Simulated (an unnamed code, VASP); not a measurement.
## Cross-check of C (zigzag C chain) between VASP and the unnamed code

Wanted: the spread between two codes on one cell, functional and k mesh. The cell is taken from a series of runs on this material, whose earlier steps may have relaxed, scaled, displaced or heated it; both programs get it as it stands.

Calculated with the unnamed code; plane waves, with VASP 6.6.1 beside it; PBE.

**1. The structure**

The cell holds 2 atoms: 2 C. Its edges and angles: a = 9.000 Å, b = 7.500 Å, c = 3.078 Å, α = 90.0°, β = 90.0°, γ = 90.0°. Vacuum lies along a and b. The structure's axis is c.

**2. VASP: single point, PBE, pair 1**

With cell and atoms fixed, the geometry can't cause a difference; cores, projectors, grids and the points listed under the comparison can.

Lines of VASP's logs that name or quote its potential files are left out.

File INCAR:

```
SYSTEM = C
PREC = Accurate
ENCUT = 600
EDIFF = 1E-06
NELM = 200
ISMEAR = -1
SIGMA = 0.05
LREAL = .FALSE.
ALGO = Normal
GGA = PE
NBANDS = 11
ISPIN = 2
MAGMOM = 0 0
LORBIT = 11
LWAVE = .FALSE.
LCHARG = .FALSE.
ISIF = 2
LASPH = .TRUE.
GGA_COMPAT = .FALSE.
```

File POSCAR:

```
C
1.0
    9.0000000000      0.0000000000      0.0000000000
    0.0000000000      7.5000000000      0.0000000000
    0.0000000000      0.0000000000      3.0781807811
C
2
Direct
    0.5000000000      0.5000000000      0.0000000000
    0.5000000000      0.5000000000      0.5000000000
```

File KPOINTS:

```
Automatic mesh
0
Gamma
1 1 26
0 0 0
```

Potentials, in the order of the species: C (PBE family, release 64).

Started as:

```sh
$ mpirun -np 1 vasp_std
```

Numbers of over 12 decimals in the logs are rounded to 6 here.

What it wrote:

```text
[banner, memory and clock lines left out]
running    1 mpi-ranks, on    1 nodes
 distrk:  each k-point on    1 cores,    1 groups
 distr:  one band on    1 cores,    1 groups

 POSCAR found type information on POSCAR C
 POSCAR found :  1 types and       2 ions
 LDA part: xc-table for (Slater+PW92), standard interpolation
 POSCAR, INCAR and KPOINTS ok, starting setup
 FFT: planning ... GRIDC
 FFT: planning ... GRID_SOFT
 FFT: planning ... GRID
 WAVECAR not read
 entering main loop
       N       E                     dE             d eps       ncg     rms          rms(c)
DAV:   1     0.483874710333E+02    0.48387E+02   -0.26536E+03   616   0.521E+02
DAV:   2    -0.563121869650E+01   -0.54019E+02   -0.50039E+02   892   0.924E+01
DAV:   3    -0.133678220135E+02   -0.77366E+01   -0.73752E+01   904   0.426E+01
DAV:   4    -0.135381905590E+02   -0.17037E+00   -0.16865E+00   921   0.700E+00
DAV:   5    -0.135391469456E+02   -0.95639E-03   -0.95637E-03   834   0.502E-01    0.309E+00
DAV:   6    -0.133719655326E+02    0.16718E+00   -0.14940E-01   834   0.192E+00    0.178E+00
DAV:   7    -0.133102559629E+02    0.61710E-01   -0.18273E-01   841   0.212E+00    0.319E-01
DAV:   8    -0.133093689914E+02    0.88697E-03   -0.55496E-03   700   0.454E-01    0.566E-02
DAV:   9    -0.133094447427E+02   -0.75751E-04   -0.76138E-04   637   0.149E-01    0.476E-02
DAV:  10    -0.133099951909E+02   -0.55045E-03   -0.91999E-05   622   0.738E-02    0.187E-02
DAV:  11    -0.133101789422E+02   -0.18375E-03   -0.14293E-05   624   0.362E-02    0.131E-02
DAV:  12    -0.133105403124E+02   -0.36137E-03   -0.25668E-05   625   0.288E-02    0.600E-03
DAV:  13    -0.133106277653E+02   -0.87453E-04   -0.49451E-06   729   0.124E-02    0.277E-03
DAV:  14    -0.133107289178E+02   -0.10115E-03   -0.35703E-06   704   0.109E-02    0.258E-03
DAV:  15    -0.133107628662E+02   -0.33948E-04   -0.19761E-06   686   0.763E-03    0.131E-03
DAV:  16    -0.133107697656E+02   -0.68994E-05   -0.47642E-07   681   0.343E-03    0.675E-04
DAV:  17    -0.133107751703E+02   -0.54047E-05   -0.53596E-07   676   0.283E-03    0.349E-04
DAV:  18    -0.133107762815E+02   -0.11112E-05   -0.67606E-08   678   0.112E-03    0.151E-04
DAV:  19    -0.133107768446E+02   -0.56306E-06   -0.27971E-08   738   0.580E-04
   1 F= -.13310777E+02 E0= -.13305438E+02  d E =-.106780E-01  mag=    -0.0000
```

From OUTCAR (step 2):

```text
ion  position               nearest neighbor table
   1  0.500  0.500  0.000-   2 1.54   2 1.54
   2  0.500  0.500  0.500-   1 1.54   1 1.54

  LATTYP: Found a simple orthorhombic cell.
 ALAT       =     3.0781807811
 B/A-ratio  =     2.4365040696
 C/A-ratio  =     2.9238048835

 Subroutine GETGRP returns: Found  8 space group operations
 (whereof  8 operations were pure point group operations)

The static configuration has the point symmetry D_2h.

 Found     14 irreducible k-points:

   k-points           NKPTS =     14   k-points in BZ     NKDIM =     14   number of bands    NBANDS=     11

   dimension x,y,z NGX =    72 NGY =   60 NGZ =   28
   dimension x,y,z NGXF=   144 NGYF=  120 NGZF=   56

   ENCUT  =  600.0 eV  44.10 Ry    6.64 a.u.  17.98 14.98  6.15*2*pi/ulx,y,z

   NELECT =       8.0000    total number of electrons

 k-points in reciprocal lattice and weights: Automatic mesh
   0.00000000  0.00000000  0.00000000       0.038
   0.00000000  0.00000000  0.03846154       0.077
   0.00000000  0.00000000  0.07692308       0.077
   0.00000000  0.00000000  0.11538462       0.077
   0.00000000  0.00000000  0.15384615       0.077
   0.00000000  0.00000000  0.19230769       0.077
   0.00000000  0.00000000  0.23076923       0.077
   0.00000000  0.00000000  0.26923077       0.077
   0.00000000  0.00000000  0.30769231       0.077
[...]
0.00000000  0.00000000  0.46153846       0.077
   0.00000000  0.00000000  0.50000000       0.038

 average (electrostatic) potential at core
       1 -61.3520       2 -61.3520

 E-fermi :  -5.0196

 spin component 1
 k-point     1 :       0.0000    0.0000    0.0000
  band No.  band energies     occupation
      1     -19.1692      1.00000
      2     -12.1142      1.00000
      3      -8.4460      1.00000
      4      -8.4446      1.00000
      5      -3.5970      0.00000
      6      -0.1711      0.00000
      7       1.2612      0.00000
      8       1.2613      0.00000
      9       1.7335      0.00000
    ...

 k-point     2 :       0.0000    0.0000    0.0385
  band No.  band energies     occupation
      1     -19.1539      1.00000
      2     -12.1737      1.00000
      3      -8.4250      1.00000
      4      -8.4237      1.00000
      5      -3.5142      0.00000
      6      -0.1486      0.00000
      7       1.1812      0.00000
      8       1.1812      0.00000
      9       1.7567      0.00000
    ...

 k-point     3 :       0.0000    0.0000    0.0769
  band No.  band energies     occupation
      1     -19.1080      1.00000
      2     -12.3450      1.00000
      3      -8.3624      1.00000
      4      -8.3610      1.00000
      5      -3.2730      0.00000
      6      -0.0811      0.00000
      7       0.9498      0.00000
      8       0.9498      0.00000
      9       1.8260      0.00000
    ...

 k-point     4 :       0.0000    0.0000    0.1154
  band No.  band energies     occupation
      1     -19.0317      1.00000
      2     -12.6103      1.00000
      3      -8.2580      1.00000
      4      -8.2567      1.00000
      5      -2.8918      0.00000
      6       0.0312      0.00000
      7       0.5898      0.00000
      8       0.5898      0.00000
      9       1.9415      0.00000
    ...

 k-point     5 :       0.0000    0.0000    0.1538
  band No.  band energies     occupation
      1     -18.9250      1.00000
      2     -12.9470      1.00000
      3      -8.1122      1.00000
      4      -8.1109      1.00000
      5      -2.3942      0.00000
      6       0.1304      0.00000
      7       0.1305      0.00000
      8       0.1881      0.00000
      9       2.1031      0.00000
    ...

 k-point     6 :       0.0000    0.0000    0.1923
  band No.  band energies     occupation
      1     -18.7883      1.00000
      2     -13.3331      1.00000
      3      -7.9252      1.00000
      4      -7.9239      1.00000
      5      -1.8037      0.00000
      6      -0.3990      0.00000
      7      -0.3988      0.00000
      8       0.3893      0.00000
      9       2.3109      0.00000
    ...

  Total       -0.0195689      0.0079901    -29.9302039      0.0000000     -0.0000000      0.0000000
  in kB       -0.1508965      0.0616116   -230.7928564      0.0000000     -0.0000000      0.0000000
  external PRESSURE =     -76.9607138 kB  Pullay stress =       0.0000000 kB

  energy-cutoff  :      600.00
  volume of cell :      207.78
      direct lattice vectors                 reciprocal lattice vectors
     9.000000000  0.000000000  0.000000000     0.111111111  0.000000000  0.000000000
     0.000000000  7.500000000  0.000000000     0.000000000  0.133333333  0.000000000
     0.000000000  0.000000000  3.078180781     0.000000000  0.000000000  0.324867209

 POSITION                                       TOTAL-FORCE (eV/Angst)
 -----------------------------------------------------------------------------------
      4.50000      3.75000      0.00000         0.000000      0.000000      0.000000
      4.50000      3.75000      1.53909         0.000000      0.000000      0.000000
 -----------------------------------------------------------------------------------
    total drift:                                0.000000      0.000000      0.000000

  FREE ENERGIE OF THE ION-ELECTRON SYSTEM (eV)
  ---------------------------------------------------
  free  energy   TOTEN  =       -13.3107768446 eV

  energy  without entropy=      -13.3000988878  energy(sigma->0) =      -13.30543787

 total charge
# of ion       s       p       d       tot
------------------------------------------
    1        0.769   1.420   0.000   2.188
    2        0.769   1.420   0.000   2.188
--------------------------------------------------
tot          1.538   2.839   0.000   4.377

 magnetization (x)
# of ion       s       p       d       tot
------------------------------------------
    1        0.000  -0.000   0.000   0.000
    2        0.000  -0.000   0.000   0.000
--------------------------------------------------
tot          0.000  -0.000   0.000   0.000

[... 6 further parts left out ...]
```

[end of part 1 of 2]

[Lines on the potential files, build, host, timing and source positions are cut from VASP's logs without a mark.]

[Logs are printed without paths, hosts, clocks, repeated set-up lines and the standing remarks that a program may print on its own settings, such as how far it seeks lower states.]

[Hosts, paths, dates, database ids (printed as entryN), source tags and the programs' standing remarks are cut or masked in the printed files.]

[VASP runs that did not converge can be left out without a line of their own.]
